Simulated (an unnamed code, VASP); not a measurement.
# Cross-check of GaP between VASP and the unnamed code

Aim: how closely do two programs agree when they are given the same cell, functional and k mesh? The cell is taken from a series of runs on this material, whose earlier steps may have relaxed, scaled, displaced or heated it; both programs get it as it stands.

Program: the unnamed code. Level of theory: plane waves, with VASP 6.6.1 beside it; r2SCAN. Results are calculated unless marked as measured.

**1. The starting structure**

The structure is cubic, space group F-43m (No. 216). Conventional cell: a = 5.445 Å, b = 5.445 Å, c = 5.445 Å, α = 90.00°, β = 90.00°, γ = 90.00°. Ga has 4 P at 2.36 Å nearest. Nearest to P lie 4 Ga at 2.36 Å. Farther neighbours are not listed.

**2. The unnamed code: relaxation of cell and atoms, r2SCAN**

The unnamed code runs on its PAW soft_1 files.

The relaxed volume is the usual yardstick between codes: in a stiff, nearly cubic crystal its relative difference is about their pressure difference at one cell divided by the bulk modulus.

Contents of input.yaml:

```yaml
crystal:
  lattice:
    - [0.0, 2.72236111, 2.72236111]
    - [2.72236111, 0.0, 2.72236111]
    - [2.72236111, 2.72236111, 0.0]
  atoms:
    - { symbol: Ga, position: [0.0, 0.0, 0.0] }
    - { symbol: P, position: [0.75, 0.75, 0.75] }
kpoints:
  mp_grid: { grid: [10, 10, 10] }
scf:
  occupations: { method: fermi_dirac, width: 0.02 }
hamiltonian:
  xc: r2scan
  pseudopotentials: { kind: paw, paw: { folder: soft_1 } }
basis:
  ecutwfc: 600
output:
  forces: true
  stress: true
  write_density: true
  write_potential: true
  elf: true
  volumetric_format: npy
relax:
  f_tol: 0.005
  max_steps: 70
  cell: { stress_tol: 0.02, p_target: 0 }
```

On the command line:

```sh
> dft run input.yaml --threads 4 --pin off --max-ram 10240MiB --backend cpu --events-out ev --progress --plain --runs-dir out
```

Numbers of over 12 decimals in the logs are rounded to 6 here.

What it wrote:

```text
Engine: dft, aarch64-unknown-linux-gnu
Pseudopotentials: kind: paw
Pseudopotential: Ga, paw, valence charge 13, recommended cutoff 500 eV (meta_gga), soft_1/Ga.paw
Pseudopotential: P, paw, valence charge 5, recommended cutoff 500 eV (meta_gga), soft_1/P.paw
Functional definition: r2SCAN
  parameter k0 = 0.174
  parameter k1 = 0.065
  parameter a1 = 4.9479
  exchange = r2scan_x(k0 = k0, k1 = k1, a1 = a1)
  correlation = r2scan_c
Crystal: 2 atoms, lattice volume = 40.352 Å³
Basis set: ecut = 600 eV, 1363 PW (Γ), exchange–correlation on 128×128×128 points (64 copies of the dense FFT grid, shifted against one another)
Bands: 13, of which v1, the nominal top of the filled ones, is band 9 counted from 1 (8 counted from 0)
Symmetry: 24 space group operations
Space group: F-43m (ITA 216), of the structure as read, at distance tolerance 3.4e-5 Å
k-points: 47 of 1000 (time reversal used)
Non-local potential: Ga, projectors of the file, l = 0: 2, l = 1: 2, l = 2: 3, l = 3: 1
Non-local potential: P, projectors of the file, l = 0: 2, l = 1: 2, l = 2: 1
PAW form: soft (Blöchl's): semilocal exchange-correlation on the pseudo side does not see the compensation charge
PAW frozen core: Ga, regenerated for the run's functional (the file was generated under x = pbe(κ = 0.804, μ = 0.219515), c = pbe(β = 0.066725))
PAW frozen core: P, regenerated for the run's functional (the file was generated under x = pbe(κ = 0.804, μ = 0.219515), c = pbe(β = 0.066725))
PAW one-centre angular grid: Ga, 590 points (default); XC on 160 Gauss nodes
PAW one-centre angular grid: P, 302 points (default); XC on 160 Gauss nodes
Initial density: superposition of atomic densities (chi_scale 0.1, normalization cell, long waves kept (reshape's long-wave potential 0.00 eV rms))
Initial wavefunctions: pseudopotential atomic-orbital guess
Functional: x = r2scan, c = r2scan; τ floored in thin density (d = 2e-4 eV/Å³)
SCF iter   1: F=—  HF=-4550.488306 eV  |F-HF|=—  |Δ(HF+E_count)|=         —  Δρ=5.02e-2  dr2=6.70e-1  dr2_τ=1.72e-2  ethr=3.10e-3  ⟨swp⟩=6.5  Hψ=4293  notcnv=0
preconditioner: auto → none  [insulator: Δε(μ)=2.100 eV  Ē_g=16.246 eV  σ=0.020 eV  W_gap=1.00  n_scr=14 (ndim 8)  ℏωp=24.8 eV  f_vac=0.000  D(μ)=0.00/eV (n_scr^D=0)  ε∞_Penn≈3.3]
SCF iter   2: F=—  HF=-4550.469651 eV  |F-HF|=—  |Δ(HF+E_count)|=   1.87e-2  Δρ=2.33e-2  dr2=1.08e-1  dr2_τ=9.18e-4  ethr=3.10e-3  ⟨swp⟩=2.1  Hψ=1225  notcnv=0
SCF iter   3: F=—  HF=-4550.493699 eV  |F-HF|=—  |Δ(HF+E_count)|=   2.40e-2  Δρ=5.46e-3  dr2=8.29e-3  dr2_τ=4.42e-4  ethr=5.98e-4  ⟨swp⟩=2.0  Hψ=802  notcnv=0
SCF iter   4: F=—  HF=-4550.492882 eV  |F-HF|=—  |Δ(HF+E_count)|=   8.17e-4  Δρ=6.89e-4  dr2=9.40e-5  dr2_τ=1.48e-6  ethr=4.60e-5  ⟨swp⟩=2.2  Hψ=979  notcnv=0
SCF iter   5: F=—  HF=-4550.492888 eV  |F-HF|=—  |Δ(HF+E_count)|=   6.47e-6  Δρ=2.31e-4  dr2=2.36e-5  dr2_τ=2.12e-7  ethr=5.22e-7  ⟨swp⟩=2.0  Hψ=1046  notcnv=0
SCF iter   6: F=—  HF=-4550.492870 eV  |F-HF|=—  |Δ(HF+E_count)|=   1.83e-5  Δρ=4.53e-5  dr2=6.68e-7  dr2_τ=1.20e-8  ethr=1.31e-7  ⟨swp⟩=2.0  Hψ=1034  notcnv=0
SCF iter   7: F=-4550.492870 eV  HF=-4550.492870 eV  |F-HF|=2.88e-8  |Δ(HF+E_count)|=   3.06e-8  Δρ=8.25e-6  dr2=3.29e-8  dr2_τ=4.66e-10  ethr=5.56e-10  ⟨swp⟩=10.0  Hψ=4084  notcnv=0
SCF 1 converged in 7 iterations: F = -4550.492870 eV  dr2 = 3.29e-8
  greatest PAW one-centre occupation: 0.993 electrons in one spin orbital (limit 2), on the Ga atom at site 0 (counted from 0), in its partial waves of l = 2
relax step   1: F+E_penalty+E_count = -4550.49286986 eV  Δ(F+E_penalty+E_count) = +0.000e0 eV  max|allowed force component| = 1.295e-16 eV/Å  Δτ_max = 0.0000 Å  P = +0.341 GPa  Ω = 40.352 Å³  (7 SCF iters, dr2 threshold 1.00e-7 eV, accepted)
[...]
relax step   2: F+E_penalty+E_count = -4550.49301786 eV  Δ(F+E_penalty+E_count) = -1.480e-4 eV  max|allowed force component| = 4.626e-17 eV/Å  Δτ_max = 0.0000 Å  P = +0.091 GPa  Ω = 40.466 Å³  energy of the carried Pulay correction = -5.316e-6 eV  (4 SCF iters, dr2 threshold 2.00e-7 eV, accepted)
[...]
relax step   3: F+E_penalty+E_count = -4550.49302784 eV  Δ(F+E_penalty+E_count) = -9.986e-6 eV  max|allowed force component| = 1.619e-17 eV/Å  Δτ_max = 0.0000 Å  P = +0.001 GPa  Ω = 40.508 Å³  energy of the carried Pulay correction = -7.253e-6 eV  (4 SCF iters, dr2 threshold 2.07e-8 eV, accepted)
[...]
relax step   4: F+E_penalty+E_count = -4550.49303522 eV  Δ(F+E_penalty+E_count) = -7.381e-6 eV  max|allowed force component| = 4.395e-17 eV/Å  Δτ_max = 0.0000 Å  P = +0.001 GPa  Ω = 40.508 Å³  stress off target by 9.26e-4 GPa  SCF on the basis re-selected at this cell (its energy is not comparable with the rows above)  (6 SCF iters)
basis re-selected at this cell: Δ(F+E_penalty+E_count) = -7.381e-6 eV, ΔP = +0.000 GPa vs the last step (what re-selecting the basis moved, of the pressure what is left beyond the Pulay correction that the steps carried, after the strain that the cell walked since its last selection, with what the two solves' SCF thresholds leave and, on support functions, any second-order correction that the steps lacked; it is no m [...]
SCF converged after 6 iterations
Free energy (F): -4550.493035 eV
Harris-Foulkes:  -4550.493035 eV  (|F-HF|=0.00e0)
Internal energy: -4550.493035 eV  (E = F + TS)
E sigma→0 (E₀):  -4550.493035 eV
Fermi energy:    7.796656 eV
--- Per-component energies (eV) ---
  E_band       = -67.895443
  E_kinetic    = 179.994104
  E_local      = -1678.263082  (includes V_loc(G=0)·N_el)
  E_nonlocal   = -58.845497
  E_hartree    = 1018.692456
  E_xc         = -125.707546
  E_vxc        = -123.103860  (∫ρ·V_xc dr)
  E_paw        = -2573.264032  (= ΣΔE_a)
  E_vpaw       = -430.956259  (= ΣTr[D̂ρ^β])
  E_aug_tail   = -0.000014  (compensation charges beyond the density's cutoff)
  E_vtau       = 5.894266  (kinetic-family band-sum trace: ∫τ·v_τ [+ j·A + Jᵃ·Aᵃ] dr)
  E_ewald      = -1312.355517
  E_core_change = -0.743908  (= ΣΔE_core)
  E_smearing   = -0.000000  (= −TS)
  E_closure    = -0.000000  (closes the sum)
  Σ components = -4550.493035   (vs F -4550.493035, Δ=0.00e0)
--- Forces (eV/Å), atoms counted from 1 ---
  atom   1  Ga    -0.00000000    -0.00000000    -0.00000000
  atom   2  P      0.00000000    -0.00000000    -0.00000000
  max |Σ_I F_I| component: 7.86e-17 eV/Å
--- Stress (GPa, compression-positive) ---
        0.000926      -0.000000      -0.000000
       -0.000000       0.000926       0.000000
       -0.000000       0.000000       0.000926
  P = ⅓ Tr σ = 0.0009 GPa (0.009 kbar)
--- Band table (eV; the first three rows and the last of 47) ---
  k-point 0: bands = [... 5 lower, -6.1447, 6.8742, 6.8742, 6.8742, 9.2353, 11.0489, 11.0489, 11.0489]
  k-point 1: bands = [... 5 lower, -6.0072, 5.7074, 6.7139, 6.7139, 9.7332, 11.2967, 11.2967, 11.4385]
  k-point 2: bands = [... 5 lower, -5.6104, 3.8326, 6.3644, 6.3644, 9.5981, 11.7775, 11.7775, 12.9044]
  k-point 46: bands = [... 5 lower, -2.9662, 0.1200, 3.2437, 3.3957, 11.2861, 11.5013, 14.1611, 14.1768]
--- Relaxed structure (3 steps of the walk, 3 accepted, 1 SCFs on fresh bases) ---
  F+E_penalty+E_count = -4550.49303522 eV   max|allowed force component| = 4.395e-17 eV/Å   (the final SCF, on the basis selected at the relaxed cell)
  cell:  # Å, volume = 40.5076 Å³
    - [0, 2.725851, 2.725851]
    - [2.725851, 0, 2.725851]
    - [2.725851, 2.725851, 0]
  atoms:
    - { symbol: Ga, position: [0, 0, 0] }
    - { symbol: P, position: [0.750000, 0.750000, 0.750000] }
```

Together with a second run for the bands and any earlier pass of the relaxation (not shown), it took 22 s on 4 threads of Arm Neoverse N1, shared host.

**3. VASP: relaxation of cell and atoms, r2SCAN**

The same cell, functional, mesh and smearing now go to VASP, with its own data sets.

Lines of VASP's logs that name or quote its potential files are left out.

Contents of INCAR:

```
SYSTEM = GaP
PREC = Accurate
ENCUT = 550
EDIFF = 1E-07
NELM = 120
ISMEAR = -1
SIGMA = 0.02
LREAL = .FALSE.
ALGO = Normal
METAGGA = R2SCAN
LASPH = .TRUE.
NBANDS = 15
LORBIT = 11
LWAVE = .FALSE.
LCHARG = .FALSE.
ISIF = 3
IBRION = 2
NSW = 80
EDIFFG = -0.005
GGA_COMPAT = .FALSE.
NELMIN = 4
EFERMI = MIDGAP
LMIXTAU = .TRUE.
KPAR = 2
```

Contents of POSCAR:

```
GaP
1.0
    0.0000000000      2.7223611100      2.7223611100
    2.7223611100      0.0000000000      2.7223611100
    2.7223611100      2.7223611100      0.0000000000
Ga P
1 1
Direct
    0.0000000000      0.0000000000      0.0000000000
    0.7500000000      0.7500000000      0.7500000000
```

Contents of KPOINTS:

```
Automatic mesh
0
Gamma
10 10 10
0 0 0
```

The projector-augmented-wave data sets are Ga_d and P (PBE family, release 64).

On the command line:

```sh
> mpirun -np 2 vasp_std
```

What it wrote:

```text
[banner, memory and clock lines left out]
running    2 mpi-ranks, on    1 nodes
 distrk:  each k-point on    1 cores,    2 groups
 distr:  one band on    1 cores,    1 groups

 POSCAR found type information on POSCAR GaP
 POSCAR found :  2 types and       2 ions
|                                                                             |
|               ----> ADVICE to this user running VASP <----                  |
|                                                                             |
|     You enforced a specific xc type in the INCAR file but a different       |
|     [... a line on the potential file left out ...]
|     I HOPE YOU KNOW WHAT YOU ARE DOING!                                     |
|                                                                             |

 LDA part: xc-table for (None), standard interpolation
 POSCAR, INCAR and KPOINTS ok, starting setup
 FFT: planning ... GRIDC
 FFT: planning ... GRID_SOFT
 FFT: planning ... GRID
 WAVECAR not read
 entering main loop
       N       E                     dE             d eps       ncg     rms          rms(c)
DAV:   1     0.729216464090E+02    0.72922E+02   -0.95866E+03  1426   0.184E+03
DAV:   2    -0.168379706378E+02   -0.89760E+02   -0.85393E+02  1613   0.343E+02
DAV:   3    -0.236251062479E+02   -0.67871E+01   -0.67638E+01  1711   0.736E+01
DAV:   4    -0.237397122821E+02   -0.11461E+00   -0.11457E+00  1762   0.103E+01
DAV:   5    -0.237420569749E+02   -0.23447E-02   -0.23446E-02  1791   0.129E+00    0.484E+00
DAV:   6    -0.214308084306E+02    0.23112E+01   -0.63329E-01  1805   0.166E+01    0.317E+00
DAV:   7    -0.215957705734E+02   -0.16496E+00   -0.38080E-01  1774   0.681E+00    0.150E+00
DAV:   8    -0.214403061798E+02    0.15546E+00   -0.11375E-01  1459   0.423E+00    0.102E+00
DAV:   9    -0.214472373291E+02   -0.69311E-02   -0.19051E-01  1410   0.422E+00    0.254E-01
DAV:  10    -0.214580712632E+02   -0.10834E-01   -0.15055E-01  1410   0.360E+00    0.123E-01
DAV:  11    -0.214641370068E+02   -0.60657E-02   -0.61742E-03  1760   0.588E-01    0.519E-02
DAV:  12    -0.214634174814E+02    0.71953E-03   -0.45276E-04  1732   0.179E-01    0.612E-02
DAV:  13    -0.214645146768E+02   -0.10972E-02   -0.79958E-04  1522   0.297E-01    0.237E-02
DAV:  14    -0.214645270646E+02   -0.12388E-04   -0.25458E-05  1865   0.436E-02    0.306E-02
DAV:  15    -0.214645292642E+02   -0.21997E-05   -0.72916E-06  1543   0.288E-02    0.240E-02
DAV:  16    -0.214645392803E+02   -0.10016E-04   -0.37479E-06  1557   0.256E-02    0.290E-03
DAV:  17    -0.214645388827E+02    0.39756E-06   -0.54687E-07  1760   0.758E-03    0.309E-03
DAV:  18    -0.214645383115E+02    0.57120E-06   -0.41907E-07  1501   0.673E-03    0.713E-04
DAV:  19    -0.214645377592E+02    0.55236E-06   -0.68067E-08  1223   0.296E-03    0.811E-04
DAV:  20    -0.214645378957E+02   -0.13653E-06   -0.22985E-08   817   0.189E-03    0.154E-04
DAV:  21    -0.214645378915E+02    0.41682E-08   -0.78442E-09   803   0.106E-03
   1 F= -.21464538E+02 E0= -.21464538E+02  d E =-.214645E+02
 curvature:   0.00 expect dE= 0.000E+00 dE for cont linesearch  0.000E+00
 trial: gam= 0.00000 g(F)=  0.568E-45 g(S)=  0.304E-03 ort = 0.000E+00 (trialstep = 0.100E+01)
 search vector abs. value=  0.304E-03
 bond charge predicted
       N       E                     dE             d eps       ncg     rms          rms(c)
DAV:   1    -0.214677820797E+02   -0.32442E-02   -0.38510E-02  1774   0.398E+00    0.337E-01
DAV:   2    -0.214652548734E+02    0.25272E-02   -0.37275E-03  1760   0.143E+00    0.159E-01
DAV:   3    -0.214645672488E+02    0.68762E-03   -0.69160E-04  1739   0.604E-01    0.347E-02
DAV:   4    -0.214645241450E+02    0.43104E-04   -0.20373E-04  1529   0.188E-01    0.916E-03
DAV:   5    -0.214645602968E+02   -0.36152E-04   -0.20187E-05  1494   0.472E-02    0.130E-02
DAV:   6    -0.214645595946E+02    0.70221E-06   -0.10127E-06  1845   0.977E-03    0.160E-02
DAV:   7    -0.214645619686E+02   -0.23740E-05   -0.55577E-06  1823   0.218E-02    0.145E-03
DAV:   8    -0.214645627326E+02   -0.76404E-06   -0.93605E-07  1438   0.111E-02    0.139E-03
DAV:   9    -0.214645627295E+02    0.31851E-08   -0.21266E-08   866   0.114E-03
   2 F= -.21464563E+02 E0= -.21464563E+02  d E =-.248379E-04
 trial-energy change:   -0.000025  1 .order   -0.000061   -0.000304    0.000183
 step:   0.5141(harm=  0.6250)  dis= 0.00000  next Energy=   -21.464611 (dE=-0.734E-04)
 bond charge predicted
       N       E                     dE             d eps       ncg     rms          rms(c)
DAV:   1    -0.214653466323E+02   -0.78390E-03   -0.90122E-03  1774   0.191E+00    0.164E-01
DAV:   2    -0.214647681512E+02    0.57848E-03   -0.88365E-04  1760   0.713E-01    0.769E-02
DAV:   3    -0.214646171316E+02    0.15102E-03   -0.15841E-04  1732   0.290E-01    0.172E-02
DAV:   4    -0.214646090065E+02    0.81251E-05   -0.48925E-05  1552   0.915E-02    0.431E-03
DAV:   5    -0.214646150081E+02   -0.60016E-05   -0.46523E-06  1480   0.229E-02    0.613E-03
DAV:   6    -0.214646158070E+02   -0.79893E-06   -0.39488E-07  1816   0.587E-03    0.828E-03
DAV:   7    -0.214646118907E+02    0.39164E-05   -0.15162E-06  1779   0.110E-02    0.429E-04
DAV:   8    -0.214646126016E+02   -0.71097E-06   -0.25560E-07  1424   0.599E-03    0.600E-04
DAV:   9    -0.214646126030E+02   -0.14170E-08   -0.37677E-09   719   0.483E-04
   3 F= -.21464613E+02 E0= -.21464613E+02  d E =-.747115E-04
 curvature:  -0.29 expect dE=-0.196E-05 dE for cont linesearch -0.196E-05
 trial: gam=-0.12774 g(F)=  0.679E-45 g(S)=  0.688E-05 ort = 0.458E-04 (trialstep = 0.903E+00)
 search vector abs. value=  0.156E-06
 reached required accuracy - stopping structural energy minimisation
```

Parts of OUTCAR (step 3):

```text
ion  position               nearest neighbor table
   1  0.000  0.000  0.000-   2 2.36   2 2.36   2 2.36   2 2.36
   2  0.750  0.750  0.750-   1 2.36   1 2.36   1 2.36   1 2.36

  LATTYP: Found a face centered cubic cell.
 ALAT       =     5.4447222200

 Subroutine GETGRP returns: Found 24 space group operations
 (whereof 24 operations were pure point group operations)

The static configuration has the point symmetry T_d .

 Found     47 irreducible k-points:

   k-points           NKPTS =     47   k-points in BZ     NKDIM =     47   number of bands    NBANDS=     15

   dimension x,y,z NGX =    30 NGY =   30 NGZ =   30
   dimension x,y,z NGXF=    60 NGYF=   60 NGZF=   60

   ENCUT  =  550.0 eV  40.42 Ry    6.36 a.u.   7.36  7.36  7.36*2*pi/ulx,y,z

   NELECT =      18.0000    total number of electrons

 k-points in reciprocal lattice and weights: Automatic mesh
   0.00000000  0.00000000  0.00000000       0.001
   0.10000000  0.00000000  0.00000000       0.008
   0.20000000  0.00000000  0.00000000       0.008
   0.30000000  0.00000000  0.00000000       0.008
   0.40000000  0.00000000  0.00000000       0.008
   0.50000000  0.00000000  0.00000000       0.004
   0.10000000  0.10000000  0.00000000       0.006
   0.20000000  0.10000000  0.00000000       0.024
   0.30000000  0.10000000  0.00000000       0.024
[...]
-0.30000000  0.40000000  0.20000000       0.024
  -0.30000000  0.50000000  0.20000000       0.012

 average (electrostatic) potential at core
       1 -70.1772       2 -86.4522

 E-fermi :   5.4005

 k-point     1 :       0.0000    0.0000    0.0000
  band No.  band energies     occupation
    ...
      5     -10.4064      2.00000
      6      -8.5584      2.00000
      7       4.4690      2.00000
      8       4.4690      2.00000
      9       4.4690      2.00000
     10       6.8199      0.00000
     11       8.6602      0.00000
     12       8.6602      0.00000
     13       8.6602      0.00000
     14      13.9363      0.00000
    ...

 k-point     2 :       0.1000    0.0000    0.0000
  band No.  band energies     occupation
    ...
      5     -10.4065      2.00000
      6      -8.4208      2.00000
      7       3.3005      2.00000
      8       4.3088      2.00000
      9       4.3088      2.00000
     10       7.3234      0.00000
     11       8.9086      0.00000
     12       8.9086      0.00000
     13       9.0438      0.00000
     14      14.2743      0.00000
    ...

 k-point     3 :       0.2000    0.0000    0.0000
  band No.  band energies     occupation
    ...
      5     -10.4059      2.00000
      6      -8.0236      2.00000
      7       1.4242      2.00000
      8       3.9595      2.00000
      9       3.9595      2.00000
     10       7.1931      0.00000
     11       9.3908      0.00000
     12       9.3908      0.00000
     13      10.5026      0.00000
     14      13.8487      0.00000
    ...

  Total        0.0097519      0.0097519      0.0097519      0.0000000      0.0000000      0.0000000
  in kB        0.3862656      0.3862656      0.3862656      0.0000000      0.0000000      0.0000000
  external PRESSURE =       0.3862656 kB  Pullay stress =       0.0000000 kB

  energy-cutoff  :      550.00
  volume of cell :       40.45
      direct lattice vectors                 reciprocal lattice vectors
    -0.000000000  2.724550642  2.724550642    -0.183516501  0.183516501  0.183516501
     2.724550642  0.000000000  2.724550642     0.183516501 -0.183516501  0.183516501
     2.724550642  2.724550642  0.000000000     0.183516501  0.183516501 -0.183516501

 POSITION                                       TOTAL-FORCE (eV/Angst)
 -----------------------------------------------------------------------------------
      0.00000      0.00000      0.00000         0.000000      0.000000      0.000000
      4.08683      4.08683      4.08683        -0.000000     -0.000000     -0.000000
 -----------------------------------------------------------------------------------
    total drift:                                0.000002      0.000002      0.000002

  FREE ENERGIE OF THE ION-ELECTRON SYSTEM (eV)
  ---------------------------------------------------
  free  energy   TOTEN  =       -21.4646126030 eV

  energy  without entropy=      -21.4646126030  energy(sigma->0) =      -21.46461260

 reached required accuracy - stopping structural energy minimisation

 total charge
# of ion       s       p       d       tot
------------------------------------------
    1        0.831   0.848  10.018  11.697
    2        1.009   1.541   0.000   2.550
--------------------------------------------------
tot          1.840   2.389  10.018  14.247

[... 3 further parts left out ...]
```

CONTCAR:

```
GaP
   1.00000000000000
    -0.0000000000000000    2.7245506416396328    2.7245506416396328
     2.7245506416396328    0.0000000000000000    2.7245506416396328
     2.7245506416396328    2.7245506416396328    0.0000000000000000
  Ga              P
     1     1
Direct
     0.0000000000000000    0.0000000000000000    0.0000000000000000
     0.7500000000000000    0.7500000000000000    0.7500000000000000
```

The gap is read on the k-mesh alone, so it is an upper bound where the band edges lie off the mesh. The run keeps the 24 symmetry operations of its start, so it cannot find a distortion of lower symmetry.

**4. Side by side**

Known differences besides the potentials themselves: VASP keeps PBE cores, the unnamed code makes them for the functional; the cutoff is 600 eV in the unnamed code and 550 eV in VASP; the unnamed code adds a Pulay correction to the stress that steers its cell, VASP none. Total energies have different zeros and are not compared.

Compared:

```tsv
quantity	unnamed code	VASP	difference
volume (Å³)	40.51	40.45	+0.14 %
edge a after relaxation, in the typed setting (Å)	3.855	3.853	+0.05 %
```

**5. Summary of results**

```
difference in volume (relaxation of cell and atoms, r2SCAN) : 0.14 %
```

What this shows: The difference in volume is 0.14 % (relaxation of cell and atoms, r2SCAN), within the 1.2 % picked in this series as the mark of a large difference, as far as the stopping tolerances let one tell. How closely two codes agree says nothing of how well the functional describes the real material.

[Lines on the potential files, build, host, timing and source positions are cut from VASP's logs without a mark.]

[Logs are printed without paths, hosts, clocks, repeated set-up lines and the standing remarks that a program may print on its own settings, such as how far it seeks lower states.]

[Hosts, paths, dates, database ids (printed as entryN), source tags and the programs' standing remarks are cut or masked in the printed files.]

[VASP runs that did not converge can be left out without a line of their own.]
